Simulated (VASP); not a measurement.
# Ca2Pd3 (a cell with a defect) in VASP: single point with PBE

Aim: the single point of Ca2Pd3 (a cell with a defect) with PBE.

Everything below comes from runs of VASP 6.6.1. Logs are shortened: lines on timing, memory, paths and dates and some standing lists are left out, and cuts for length are marked.

### Step 1. The crystal as given

The cell holds a defect, 5 atoms: a = 5.568 Å, b = 4.099 Å, c = 8.097 Å, α = 74.85°, β = 107.76°, γ = 110.13°.

The cell was built by a generator and needn't be a form met in nature.

### Step 2. Single point, PBE

The input, INCAR:

```
SYSTEM = Ca2Pd3
PREC = Accurate ; ENCUT = 520
EDIFF = 1E-6 ; ISMEAR = -1
SIGMA = 0.1 ; LREAL = .FALSE.
LASPH = .TRUE. ; NELM = 100
ALGO = Fast ; ISIF = 2
LWAVE = .FALSE. ; LCHARG = .FALSE.
GGA = PE ; NBANDS = 33
```

The input, KPOINTS:

```
Automatic mesh
0
Gamma
  4 5 3
  0.5 0 0.5
```

The input, POSCAR:

```
Ca2Pd3
1.0
   -1.9830190000      2.0762770000      4.7705860000
    4.0981280000      0.0493920000      0.0355170000
    2.0818020000      6.2334450000     -4.7301430000
Pd Ca
3 2
Direct
    0.0668950000      0.2476110000      0.6316020000
    0.3578840000      0.6914400000      0.8296670000
    0.9215470000      0.8175090000      0.3477770000
    0.9474010000      0.9746100000      0.9921500000
    0.5074020000      0.9806940000      0.5125270000
```

Potentials or basis: VASP PAW PBE potentials, release 64 (Pd, Ca_sv).

Started as:

```console
$ cat potpaw_PBE.64/Pd/POTCAR potpaw_PBE.64/Ca_sv/POTCAR > POTCAR
$ mpirun -np 1 vasp_std > vasp.out
```

OUTCAR:

```text
SYSTEM = Ca2Pd3
   PREC = Accurate
   ENCUT = 520
   EDIFF = 1E-6
   ISMEAR = -1
   LREAL = .FALSE.
   LASPH = .TRUE.
   NELM = 100
   ISIF = 2
   GGA = PE

 ion  position               nearest neighbor table
   1  0.067  0.248  0.632-   2 2.53   5 2.86   3 2.96   3 3.01   4 3.03   2 3.07   5 3.29
   2  0.358  0.691  0.830-   1 2.53   5 2.78   4 3.06   1 3.07   4 3.28
   3  0.922  0.818  0.348-   4 2.82   1 2.96   1 3.01   5 3.03
   4  0.947  0.975  0.992-   3 2.82   1 3.03   2 3.06   2 3.28
   5  0.507  0.981  0.513-   2 2.78   1 2.86   3 3.03   1 3.29

  LATTYP: Found a triclinic cell.
 ALAT       =     5.6648725340
 B/A-ratio  =     1.8329444021
 C/A-ratio  =     0.7235078109
 COS(alpha) =     0.0063985431
 COS(beta)  =     0.3852055973
 COS(gamma) =     0.6319358448

  Lattice vectors:

 A1 = (   2.1151090000,   2.1256690000,   4.8061030000)
 A2 = (   0.0333070000,  -4.1077760000,   9.5362460000)
 A3 = (   4.0981280000,   0.0493920000,   0.0355170000)

Analysis of symmetry for initial positions (statically):
=====================================================================
 Subroutine PRICEL returns:
 Original cell was already a primitive cell.

 Routine SETGRP: Setting up the symmetry group for a
 triclinic supercell.

 Subroutine GETGRP returns: Found  1 space group operations
 (whereof  1 operations were pure point group operations)
 out of a pool of  2 trial point group operations.

The static configuration has the point symmetry C_1 .

Analysis of symmetry for dynamics (positions and initial velocities):
=====================================================================
 Subroutine PRICEL returns:
 Original cell was already a primitive cell.

 Routine SETGRP: Setting up the symmetry group for a
 triclinic supercell.

 Subroutine GETGRP returns: Found  1 space group operations
 (whereof  1 operations were pure point group operations)
 out of a pool of  2 trial point group operations.

The dynamic configuration has the point symmetry C_1 .

 Subroutine INISYM returns: Found  1 space group operations
 (whereof  1 operations are pure point group operations),
 and found     1 'primitive' translations

----------------------------------------------------------------------------------------

                                     Primitive cell

  volume of cell :     162.6802

  direct lattice vectors                    reciprocal lattice vectors
    -1.983019000  2.076277000  4.770586000    -0.002797049  0.119613045  0.156396632
     4.098128000  0.049392000  0.035517000     0.243165912 -0.003389793  0.102553601
     2.081802000  6.233445000 -4.730143000    -0.000995116  0.120610291 -0.052906227

  length of vectors
     5.567924328  4.098579526  8.097159313     0.196913713  0.263928764  0.131707636

  position of ions in fractional coordinates (direct lattice)
     0.066895000  0.247611000  0.631602000
     0.357884000  0.691440000  0.829667000
     0.921547000  0.817509000  0.347777000
     0.947401000  0.974610000  0.992150000
     0.507402000  0.980694000  0.512527000

  ion indices of the primitive-cell ions
   primitive index   ion index
                 1           1
                 2           2
                 3           3
                 4           4
                 5           5

----------------------------------------------------------------------------------------

 KPOINTS: Automatic mesh

Automatic generation of k-mesh.
 Grid dimensions read from file:
 generate k-points for:    4    5    3

 Generating k-lattice:

  Cartesian coordinates                     Fractional coordinates (reciprocal lattice)
    -0.000699262  0.029903261  0.039099158     0.250000000  0.000000000  0.000000000
     0.048633182 -0.000677959  0.020510720     0.000000000  0.200000000  0.000000000
    -0.000331705  0.040203430 -0.017635409    -0.000000000  0.000000000  0.333333333

  Length of vectors
     0.049228428  0.052785753  0.043902545

  Shift w.r.t. Gamma in fractional coordinates (k-lattice)
     0.500000000  0.000000000  0.500000000

 Subroutine IBZKPT returns following result:
 ===========================================

 Found     30 irreducible k-points:

 Following reciprocal coordinates:
            Coordinates               Weight
  0.125000  0.000000  0.166667      2.000000
  0.375000  0.000000  0.166667      2.000000
 -0.375000 -0.000000  0.166667      2.000000
 -0.125000 -0.000000  0.166667      2.000000
  0.125000  0.200000  0.166667      2.000000
  0.375000  0.200000  0.166667      2.000000
[... 16 lines left out ...]
  0.125000  0.200000  0.500000      2.000000
  0.375000  0.200000  0.500000      2.000000
 [... further k-points ...]
   k-points           NKPTS =     30   k-points in BZ     NKDIM =     30   number of bands    NBANDS=     33
   number of dos      NEDOS =    301   number of ions     NIONS =      5
   total plane-waves  NPLWV =  75600
   dimension x,y,z NGX =    42 NGY =   30 NGZ =   60
   dimension x,y,z NGXF=    84 NGYF=   60 NGZF=  120
   ions per type =               3   2
   NGX,Y,Z   is equivalent  to a cutoff of  12.54, 12.17, 12.32 a.u.
   NGXF,Y,Z  is equivalent  to a cutoff of  25.08, 24.34, 24.64 a.u.
 SYSTEM =  Ca2Pd3
   PREC   = accura    normal or accurate (medium, high low for compatibility)
   ISTART =      0    job   : 0-new  1-cont  2-samecut
   ICHARG =      2    charge: 1-file 2-atom 10-const
   ISPIN  =      1    spin polarized calculation?
   LNONCOLLINEAR =      F non collinear calculations
   LSORBIT =      F    spin-orbit coupling
   LASPH  =      T    aspherical Exc in radial PAW
   ENCUT  =  520.0 eV  38.22 Ry    6.18 a.u.  10.35  7.62 15.06*2*pi/ulx,y,z
   NELM   =    100;   NELMIN=  2; NELMDL= -5     # of ELM steps
   EDIFF  = 0.1E-05   stopping-criterion for ELM
   LREAL  =      F    real-space projection
   EDIFFG = 0.1E-04   stopping-criterion for IOM
   NSW    =      0    number of steps for IOM
   IBRION =     -1    ionic relax: 0-MD 1-quasi-New 2-CG
   NFREE  =      0    steps in history (QN), initial steepest desc. (CG)
   ISIF   =      2    stress and relaxation
   ISYM   =      2    0-nonsym 1-usesym 2-fastsym
   POTIM  = 0.5000    time-step for ionic-motion
   TEBEG  =    0.0;   TEEND  =   0.0 temperature during run
   PSTRESS=    0.0 pullay stress
   NELECT =      50.0000    total number of electrons
   NUPDOWN=      -1.0000    fix difference up-down
   EMIN   =  10.00;   EMAX   =-10.00  energy-range for DOS
   EFERMI =   0.00;   METHOD = LEGACY
   ISMEAR =    -1;   SIGMA  =   0.10  broadening in eV -4-tet -1-fermi 0-gaus
   EFERMI_NEDOS =   21; number of points for ismear=-14 and -15
   IALGO  =     68    algorithm
   IMIX   =      4    mixing-type and parameters
     AMIX     =   0.40;   BMIX     =  1.00
     AMIX_MAG =   1.60;   BMIX_MAG =  1.00
  volume/ion in A,a.u.               =      32.54       219.56
  Fermi-wavevector in a.u.,A,eV,Ry     =   1.104808  2.087783 16.607267  1.220600
  Thomas-Fermi vector in A             =   2.241286
   LORBIT       =      0    0 simple, 1 ext, 2 COOP (PROOUT), +10 PAW based schemes
   GGA     = PE    functional components
   LHFCALC =     F    Hartree Fock is set to
   AEXX    =    0.0000 exact exchange contribution
   IVDW    =     0    specifies the selected vdW correction
   LEPSILON=     F    determine dielectric tensor
   LRPA    =     F    only Hartree local field effects (RPA)
 non-spin polarized calculation
 RMM-DIIS sequential band-by-band and
  energy-cutoff  :      520.00
  volume of cell :      162.68
 maximum number of plane-waves:      4400
 NGX is ok and might be reduce to    42
   NGX = 21   NGY = 15   NGZ = 31

 number of electron      50.0000001 magnetization

 Free energy of the ion-electron system (eV)
  ---------------------------------------------------
  ext. energy  EPLUGINS =         0.00000000
  ---------------------------------------------------
  free energy    TOTEN  =       -19.60180627 eV

  energy without entropy =      -19.54155403  energy(sigma->0) =      -19.57168015

 E-fermi :   2.5179     XC(G=0):  -8.4548

 val. band max:        2.4909862112   @ k =  -0.3750   0.4000   0.5000
 cond. band min:       2.5366546241   @ k =   0.3750   0.2000   0.1667
 fundamental gap:      0.0456684129
 Fermi energy:         2.5179014319

 k-point     1 :       0.1250    0.0000    0.1667
  band No.  band energies     occupation
      1     -39.1570      2.00000
      2     -38.7731      2.00000
      3     -20.2026      2.00000
      4     -20.1567      2.00000
      5     -20.0773      2.00000
      6     -19.8179      2.00000
[... 25 lines left out ...]
     32       5.7234      0.00000
     33       5.8310      0.00000

 k-point     2 :       0.3750    0.0000    0.1667
  band No.  band energies     occupation
      1     -39.1570      2.00000
      2     -38.7730      2.00000
      3     -20.2026      2.00000
      4     -20.1573      2.00000
      5     -20.0774      2.00000
      6     -19.8177      2.00000
[... 25 lines left out ...]
     32       5.8268      0.00000
     33       6.0693      0.00000

 k-point     3 :      -0.3750   -0.0000    0.1667
  band No.  band energies     occupation
      1     -39.1570      2.00000
      2     -38.7730      2.00000
      3     -20.2027      2.00000
      4     -20.1577      2.00000
      5     -20.0776      2.00000
      6     -19.8177      2.00000
[... 25 lines left out ...]
     32       5.8740      0.00000
     33       6.1766      0.00000

 k-point     4 :      -0.1250   -0.0000    0.1667
  band No.  band energies     occupation
      1     -39.1570      2.00000
      2     -38.7731      2.00000
      3     -20.2026      2.00000
      4     -20.1572      2.00000
      5     -20.0775      2.00000
      6     -19.8179      2.00000
[... 25 lines left out ...]
     32       5.6730      0.00000
     33       5.8115      0.00000

 k-point     5 :       0.1250    0.2000    0.1667
  band No.  band energies     occupation
      1     -39.1562      2.00000
      2     -38.7722      2.00000
      3     -20.2161      2.00000
      4     -20.1568      2.00000
      5     -20.0759      2.00000
      6     -19.8329      2.00000
[... 604 lines left out ...]
 k-point    22 :       0.3750    0.0000    0.5000
  band No.  band energies     occupation
      1     -39.1570      2.00000
      2     -38.7730      2.00000
      3     -20.2027      2.00000
      4     -20.1579      2.00000
      5     -20.0777      2.00000
      6     -19.8177      2.00000
[... 25 lines left out ...]
     32       5.9170      0.00000
     33       6.1833      0.00000

 k-point    23 :       0.1250    0.2000    0.5000
  band No.  band energies     occupation
      1     -39.1562      2.00000
      2     -38.7722      2.00000
      3     -20.2161      2.00000
      4     -20.1566      2.00000
      5     -20.0759      2.00000
      6     -19.8329      2.00000
[... 25 lines left out ...]
     32       5.6138      0.00000
     33       5.8667      0.00000

 k-point    24 :       0.3750    0.2000    0.5000
  band No.  band energies     occupation
      1     -39.1562      2.00000
      2     -38.7721      2.00000
      3     -20.2162      2.00000
      4     -20.1576      2.00000
      5     -20.0763      2.00000
      6     -19.8328      2.00000
[... 25 lines left out ...]
     32       5.6664      0.00000
     33       6.2800      0.00000

 [... further k-points ...]
[... 5 lines left out ...]
  --------------------------------------------------------------------------------------
  -------------------------------------------------------------------------------------
  Total       -5.4547193     -3.9583723     -6.0918351      1.7294048      0.1008984      0.6451041
  in kB      -53.7215286    -38.9845559    -59.9962489     17.0322731      0.9937115      6.3533939
  external PRESSURE =     -50.9007778 kB  Pullay stress =       0.0000000 kB

 VOLUME and BASIS-vectors are now :
 -----------------------------------------------------------------------------
  energy-cutoff  :      520.00
  volume of cell :      162.68
      direct lattice vectors                 reciprocal lattice vectors
    -1.983019000  2.076277000  4.770586000    -0.002797049  0.119613045  0.156396632
     4.098128000  0.049392000  0.035517000     0.243165912 -0.003389793  0.102553601
     2.081802000  6.233445000 -4.730143000    -0.000995116  0.120610291 -0.052906227

 POSITION                                       TOTAL-FORCE (eV/Angst)
 -----------------------------------------------------------------------------------
      2.19696      4.08818     -2.65965        -0.933673     -0.700073      0.520130
      3.85112      5.94890     -2.19257         0.964071      0.465002     -0.367997
      2.24681      4.12161      2.78032        -0.038730      0.751760     -0.391111
      4.18082      8.19972     -0.13874        -0.080044     -0.174473      0.210772
      4.07980      4.29675      0.03111         0.088376     -0.342216      0.028207
 -----------------------------------------------------------------------------------
    total drift:                               -0.000378      0.000639     -0.001551

  FREE ENERGIE OF THE ION-ELECTRON SYSTEM (eV)
  ---------------------------------------------------
  free  energy   TOTEN  =       -19.6018062678 eV

  energy  without entropy=      -19.5415540305  energy(sigma->0) =      -19.57168015
```

Wall time 5.4 min (1 thread of Intel Xeon Platinum 8259CL at 2.50GHz (Skylake/Cascade Lake), shared host); peak memory 0.34 GiB.

Results:

- Free energy: -19.6018 eV
- Pressure: -5.1 GPa
- Largest force: 1.278 eV/Å
- Band gap on the k mesh: none (metal or under the smearing width)

Forces on the atoms (eV/Å):
```
Pd  -0.934 -0.700  0.520
Pd   0.964  0.465 -0.368
Pd  -0.039  0.752 -0.391
Ca  -0.080 -0.174  0.211
Ca   0.088 -0.342  0.028
```

Stress tensor (GPa, compression positive):
```
-5.37  1.70  0.64
 1.70 -3.90  0.10
 0.64  0.10 -6.00
```

Levels at points of the mesh, in eV from the Fermi level:
| k point | band 23 | band 24 | band 25 | band 26 | band 27 | band 28 |
| --- | --- | --- | --- | --- | --- | --- |
| (0.12, 0.00, 0.17) | -1.03 | -0.77 | -0.39 | 0.50 | 1.00 | 1.84 |
